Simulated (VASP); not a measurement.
# CdCuHgO2 (a cell with a defect) in VASP: single point with PBE

Aim: the single point of CdCuHgO2 (a cell with a defect) with PBE.

Everything below comes from runs of VASP 6.6.1. Logs are shortened: lines on timing, memory, paths and dates and some standing lists are left out, and cuts for length are marked.

## (1) Starting point

The cell holds a defect, 5 atoms: a = 3.576 Å, b = 3.556 Å, c = 6.128 Å, α = 88.49°, β = 88.99°, γ = 60.88°.

The cell was built by a generator and needn't be a form met in nature.

## (2) Single point, PBE, collinear spin, zero start

Contents of INCAR:

```
PREC     = Accurate       # precision mode
ENCUT    = 520            # plane-wave cutoff, eV
EDIFF    = 1E-6           # SCF threshold, eV
ISMEAR   = -1             # smearing method
SIGMA    = 0.1            # smearing width, eV
LREAL    = False          # projectors in reciprocal space
LASPH    = True           # aspherical terms in the spheres
NELM     = 150            # most SCF steps
ALGO     = Fast           # electronic algorithm
ISIF     = 2              # what is computed and relaxed
LWAVE    = False          # write WAVECAR
LCHARG   = False          # write CHGCAR
ISPIN    = 2              # spin polarisation
MAGMOM   = 0 0 0 0 0      # initial moments
LORBIT   = 11             # projections on sites
LMAXMIX  = 4              # l up to which the mixer works
GGA      = PE             # functional
NBANDS   = 36             # bands
```

Contents of KPOINTS:

```
Automatic mesh
0
Gamma
  6 6 3
  0 0.5 0.5
```

Contents of POSCAR:

```
CdCuHgO2
1.0
    3.0805420000      1.8167640000      0.0022630000
    3.0687740000     -1.7965380000     -0.0135590000
    0.1451050000     -0.0264850000     -6.1264400000
Cd Hg O Cu
1 1 2 1
Direct
    0.9904420000      0.9982620000      0.0055170000
    0.4845360000      0.4961110000      0.5020230000
    0.3217660000      0.3338660000      0.2028520000
    0.6437500000      0.6770050000      0.7914670000
    0.6825590000      0.9019940000      0.3085420000
```

Potentials or basis: VASP PAW PBE potentials, release 64 (Cd, Hg, O, Cu).

On the command line:

```
> cat potpaw_PBE.64/Cd/POTCAR potpaw_PBE.64/Hg/POTCAR potpaw_PBE.64/O/POTCAR potpaw_PBE.64/Cu/POTCAR > POTCAR
> mpirun -np 1 vasp_std > vasp.out
```

OUTCAR:

```text
PREC = Accurate
   ENCUT = 520
   EDIFF = 1E-6
   ISMEAR = -1
   LREAL = False
   LASPH = True
   NELM = 150
   ISIF = 2
   ISPIN = 2
   LORBIT = 11
   GGA = PE

 ion  position               nearest neighbor table
   1  0.990  0.998  0.006-   5 2.24   3 2.37   3 2.41   3 2.41   4 2.42   4 2.46   4 2.47   5 3.00
                             2 3.52   2 3.56   2 3.57   2 3.59
   2  0.485  0.496  0.502-   4 2.08   3 2.11   5 2.21   5 2.24   5 2.78   1 3.52   1 3.56   1 3.57
                             1 3.59
   3  0.322  0.334  0.203-   5 1.58   2 2.11   5 2.29   1 2.37   1 2.41   1 2.41
   4  0.644  0.677  0.791-   2 2.08   1 2.42   1 2.46   1 2.47
   5  0.683  0.902  0.309-   3 1.58   2 2.21   2 2.24   1 2.24   3 2.29   2 2.78   1 3.00

  LATTYP: Found a triclinic cell.
 ALAT       =     3.5559958514
 B/A-ratio  =     2.4723209083
 C/A-ratio  =     1.0161304891
 COS(alpha) =     0.0014371551
 COS(beta)  =     0.5024123460
 COS(gamma) =     0.6208863476

  Lattice vectors:

 A1 = (  -3.0687740000,   1.7965380000,   0.0135590000)
 A2 = (  -6.2944210000,   0.0062590000,   6.1377360000)
 A3 = (   0.0117680000,   3.6133020000,   0.0158220000)

Analysis of symmetry for initial positions (statically):
=====================================================================
 Subroutine PRICEL returns:
 Original cell was already a primitive cell.

 Routine SETGRP: Setting up the symmetry group for a
 triclinic supercell.

 Subroutine GETGRP returns: Found  1 space group operations
 (whereof  1 operations were pure point group operations)
 out of a pool of  2 trial point group operations.

The static configuration has the point symmetry C_1 .

Analysis of symmetry for dynamics (positions and initial velocities):
=====================================================================
 Subroutine PRICEL returns:
 Original cell was already a primitive cell.

 Routine SETGRP: Setting up the symmetry group for a
 triclinic supercell.

 Subroutine GETGRP returns: Found  1 space group operations
 (whereof  1 operations were pure point group operations)
 out of a pool of  2 trial point group operations.

The dynamic configuration has the point symmetry C_1 .

Analysis of structural, dynamic, and magnetic symmetry:
=====================================================================
 Subroutine PRICEL returns:
 Original cell was already a primitive cell.

 Routine SETGRP: Setting up the symmetry group for a
 triclinic supercell.

 Subroutine GETGRP returns: Found  1 space group operations
 (whereof  1 operations were pure point group operations)
 out of a pool of  2 trial point group operations.

The overall configuration has the point symmetry C_1 .

 Subroutine INISYM returns: Found  1 space group operations
 (whereof  1 operations are pure point group operations),
 and found     1 'primitive' translations

----------------------------------------------------------------------------------------

                                     Primitive cell

  volume of cell :      68.0577

  direct lattice vectors                    reciprocal lattice vectors
     3.080542000  1.816764000  0.002263000     0.161716037  0.276216939  0.002636148
     3.068774000 -1.796538000 -0.013559000     0.163541143 -0.277310008  0.005072308
     0.145105000 -0.026485000 -6.126440000    -0.000302213  0.000715771 -0.163237183

  length of vectors
     3.576363456  3.555995851  6.128215400     0.320085650  0.321981792  0.163239032

  position of ions in fractional coordinates (direct lattice)
     0.990442000  0.998262000  0.005517000
     0.484536000  0.496111000  0.502023000
     0.321766000  0.333866000  0.202852000
     0.643750000  0.677005000  0.791467000
     0.682559000  0.901994000  0.308542000

  ion indices of the primitive-cell ions
   primitive index   ion index
                 1           1
                 2           2
[... 28 lines left out ...]
 Found     54 irreducible k-points:

 Following reciprocal coordinates:
            Coordinates               Weight
  0.000000  0.083333  0.166667      2.000000
  0.166667  0.083333  0.166667      2.000000
  0.333333  0.083333  0.166667      2.000000
  0.500000  0.083333  0.166667      2.000000
 -0.333333  0.083333  0.166667      2.000000
 -0.166667  0.083333  0.166667      2.000000
[... 16 lines left out ...]
 -0.333333 -0.416667  0.166667      2.000000
 -0.166667 -0.416667  0.166667      2.000000
 [... further k-points ...]
   k-points           NKPTS =     54   k-points in BZ     NKDIM =     54   number of bands    NBANDS=     36
   number of dos      NEDOS =    301   number of ions     NIONS =      5
   total plane-waves  NPLWV =  37632
   dimension x,y,z NGX =    28 NGY =   28 NGZ =   48
   dimension x,y,z NGXF=    56 NGYF=   56 NGZF=   96
   ions per type =               1   1   2   1
   NGX,Y,Z   is equivalent  to a cutoff of  13.02, 13.09, 13.02 a.u.
   NGXF,Y,Z  is equivalent  to a cutoff of  26.03, 26.18, 26.04 a.u.
 SYSTEM =  unknown system
   PREC   = accura    normal or accurate (medium, high low for compatibility)
   ISTART =      0    job   : 0-new  1-cont  2-samecut
   ICHARG =      2    charge: 1-file 2-atom 10-const
   ISPIN  =      2    spin polarized calculation?
   LNONCOLLINEAR =      F non collinear calculations
   LSORBIT =      F    spin-orbit coupling
   LASPH  =      T    aspherical Exc in radial PAW
   ENCUT  =  520.0 eV  38.22 Ry    6.18 a.u.   6.65  6.61 11.39*2*pi/ulx,y,z
   NELM   =    150;   NELMIN=  2; NELMDL= -5     # of ELM steps
   EDIFF  = 0.1E-05   stopping-criterion for ELM
   LREAL  =      F    real-space projection
   EDIFFG = 0.1E-04   stopping-criterion for IOM
   NSW    =      0    number of steps for IOM
   IBRION =     -1    ionic relax: 0-MD 1-quasi-New 2-CG
   NFREE  =      0    steps in history (QN), initial steepest desc. (CG)
   ISIF   =      2    stress and relaxation
   ISYM   =      2    0-nonsym 1-usesym 2-fastsym
   POTIM  = 0.5000    time-step for ionic-motion
   TEBEG  =    0.0;   TEEND  =   0.0 temperature during run
   PSTRESS=    0.0 pullay stress
   NELECT =      47.0000    total number of electrons
   NUPDOWN=      -1.0000    fix difference up-down
   EMIN   =  10.00;   EMAX   =-10.00  energy-range for DOS
   EFERMI =   0.00;   METHOD = LEGACY
   ISMEAR =    -1;   SIGMA  =   0.10  broadening in eV -4-tet -1-fermi 0-gaus
   EFERMI_NEDOS =   21; number of points for ismear=-14 and -15
   IALGO  =     68    algorithm
   IMIX   =      4    mixing-type and parameters
     AMIX     =   0.40;   BMIX     =  1.00
     AMIX_MAG =   1.60;   BMIX_MAG =  1.00
  volume/ion in A,a.u.               =      13.61        91.86
  Fermi-wavevector in a.u.,A,eV,Ry     =   1.447044  2.734516 28.489725  2.093936
  Thomas-Fermi vector in A             =   2.565043
   LORBIT       =     11    0 simple, 1 ext, 2 COOP (PROOUT), +10 PAW based schemes
   GGA     = PE    functional components
   LHFCALC =     F    Hartree Fock is set to
   AEXX    =    0.0000 exact exchange contribution
   IVDW    =     0    specifies the selected vdW correction
   LEPSILON=     F    determine dielectric tensor
   LRPA    =     F    only Hartree local field effects (RPA)
 spin polarized calculation
 RMM-DIIS sequential band-by-band and
  energy-cutoff  :      520.00
  volume of cell :       68.06
 maximum number of plane-waves:      1850
 NGX is ok and might be reduce to    28
   NGX = 13   NGY = 13   NGZ = 23

 number of electron      47.0000009 magnetization      -0.0000388

 number of electron      47.0000009 magnetization       0.0000033

 Free energy of the ion-electron system (eV)
  ---------------------------------------------------
  ext. energy  EPLUGINS =         0.00000000
  ---------------------------------------------------
  free energy    TOTEN  =       -11.91205894 eV

  energy without entropy =      -11.84956516  energy(sigma->0) =      -11.88081205

 E-fermi :   4.7588     XC(G=0): -11.4688

 val. band max:        4.7416969845   @ k =   0.1667   0.4167   0.1667
 cond. band min:       4.7714753220   @ k =   0.1667   0.2500   0.5000
 fundamental gap:      0.0297783375
 Fermi energy:         4.7587876889

 spin component 1

 k-point     1 :       0.0000    0.0833    0.1667
  band No.  band energies     occupation
      1     -16.3417      1.00000
      2     -13.4296      1.00000
      3      -5.1727      1.00000
      4      -4.9020      1.00000
      5      -4.7194      1.00000
      6      -4.5481      1.00000
[... 901 lines left out ...]
     34      18.2727      0.00000
     35      19.3562      0.00000

 [... further k-points ...]

 spin component 2

 k-point     1 :       0.0000    0.0833    0.1667
  band No.  band energies     occupation
      1     -16.3417      1.00000
      2     -13.4296      1.00000
      3      -5.1727      1.00000
      4      -4.9020      1.00000
      5      -4.7194      1.00000
      6      -4.5481      1.00000
[... 901 lines left out ...]
     34      18.2727      0.00000
     35      19.3562      0.00000

 [... further k-points ...]

 [bands above 35 left out]

------------------------ aborting loop because EDIFF is reached ----------------------------------------

  FORCE on cell =-STRESS in cart. coord.  units (eV):
  Direction    XX          YY          ZZ          XY          YZ          ZX
  --------------------------------------------------------------------------------------
  -------------------------------------------------------------------------------------
  Total       16.2524353     17.9907258     20.6247427     -5.3622452     -2.1954277      2.8720762
  in kB      382.6059289    423.5278121    485.5363962   -126.2350383    -51.6835567     67.6128453
  external PRESSURE =     430.5567124 kB  Pullay stress =       0.0000000 kB

 VOLUME and BASIS-vectors are now :
 -----------------------------------------------------------------------------
  energy-cutoff  :      520.00
  volume of cell :       68.06
      direct lattice vectors                 reciprocal lattice vectors
     3.080542000  1.816764000  0.002263000     0.161716037  0.276216939  0.002636148
     3.068774000 -1.796538000 -0.013559000     0.163541143 -0.277310008  0.005072308
     0.145105000 -0.026485000 -6.126440000    -0.000302213  0.000715771 -0.163237183

 POSITION                                       TOTAL-FORCE (eV/Angst)
 -----------------------------------------------------------------------------------
      6.11534      0.00584     -0.04509         1.942489      0.527918      4.549695
      3.08793     -0.02429     -3.08124        -0.823531     -1.457737     -6.777554
      2.04521     -0.02060     -1.24656        -0.371499     -8.080563      5.403561
      4.17552     -0.06769     -4.85660         0.270543      0.009071     -1.559077
      4.91544     -0.38859     -1.90095        -1.018003      9.001311     -1.616625
 -----------------------------------------------------------------------------------
    total drift:                                0.001739      0.004243      0.000754

  FREE ENERGIE OF THE ION-ELECTRON SYSTEM (eV)
  ---------------------------------------------------
  free  energy   TOTEN  =       -11.9120589441 eV

  energy  without entropy=      -11.8495651573  energy(sigma->0) =      -11.88081205

 total charge

# of ion       s       p       d       tot
------------------------------------------
    1        0.397   0.264   9.626  10.286
    2        0.837   0.502   9.420  10.760
    3        1.609   3.443   0.000   5.053
    4        1.589   3.291   0.000   4.880
    5        0.593   0.643   9.404  10.640
--------------------------------------------------
tot          5.025   8.144  28.450  41.619

 magnetization (x)

# of ion       s       p       d       tot
------------------------------------------
    1       -0.000  -0.000   0.000  -0.000
    2       -0.000   0.000  -0.000  -0.000
    3        0.000   0.000   0.000   0.000
    4       -0.000  -0.000   0.000  -0.000
    5       -0.000  -0.000  -0.000  -0.000
--------------------------------------------------
tot         -0.000  -0.000  -0.000  -0.000
```

It took 4.5 min on 1 thread of Intel Xeon Platinum 8259CL at 2.50GHz (Skylake/Cascade Lake), shared host; peak memory 0.37 GiB.

What came out:

- Free energy: -11.9121 eV
- Pressure: 43.1 GPa
- Largest force: 9.728 eV/Å
- Band gap on the k mesh: none (metal or under the smearing width)
- Net moment: 0.00 μB per cell
- Valence electrons inside the program's atomic spheres: Cd 10.29; Hg 10.76; O 5.05, 4.88; Cu 10.64

Forces in eV/Å, atoms in the order of the input:
```
Cd   1.942  0.528  4.550
Hg  -0.824 -1.458 -6.778
O   -0.371 -8.081  5.404
O    0.271  0.009 -1.559
Cu  -1.018  9.001 -1.617
```

Levels at points of the mesh, in eV from the Fermi level:
Spin up:
| k point | band 20 | band 21 | band 22 | band 23 | band 24 | band 25 | band 26 | band 27 |
| --- | --- | --- | --- | --- | --- | --- | --- | --- |
| (0.00, 0.08, 0.17) | -2.86 | -2.40 | -2.15 | -1.96 | -1.05 | 1.15 | 2.88 | 6.73 |
Spin down:
```csv
k point,band 20,band 21,band 22,band 23,band 24,band 25,band 26,band 27
"(0.00, 0.08, 0.17)",-2.86,-2.40,-2.15,-1.96,-1.05,1.15,2.88,6.73
```

Caveat: the pressure on the cell as given is tens of GPa; semilocal functionals often make such compounds metallic where correlation or magnetic order opens a gap, which also shifts bond lengths. With open d or f shells a metallic result of PBE can be an artefact of self-interaction; +U or a hybrid may open a gap.
